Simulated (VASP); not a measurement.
A neutral Ni vacancy in Ni (fcc) against the size of the supercell and its k-mesh, ions relaxed at a fixed lattice constant. The reservoir is the same cell's perfect crystal. These are PBE GGA, VASP's PBE PAW potentials (set 64) (plane waves; VASP) values and carry that method's errors.

All cells ran with spin, from ferromagnetic starting moments.

```
perfect cell and k-mesh  host energy (eV/atom)  formation energy (eV)
-----------------------  ---------------------  ---------------------
8 atoms, 1×1×1                         -3.2074                   0.76
8 atoms, 6×6×6                         -5.4705                   1.43
27 atoms, 1×1×1                        -5.3365                   1.15
27 atoms, 4×4×4                        -5.4698                   1.54
32 atoms, 1×1×1                        -5.4164                   2.07
32 atoms, 4×4×4                        -5.4694                   1.47
64 atoms, 1×1×1                        -5.5428                   1.45
64 atoms, 3×3×3                        -5.4710                   1.49
108 atoms, 1×1×1                       -5.5162                   1.53
125 atoms, 1×1×1                       -5.3991                   1.04
```

The 1×1×1 rows sample a single k-point, too few for a metal in cells of this size: their scatter comes mostly from the mesh, not from the vacancy. With the denser meshes the formation energy stays between 1.43 and 1.54 eV.

Runs of the series that failed, ran out of time, didn't relax or are held back are left out.

The cell is a supercell, built from Ni (fcc).
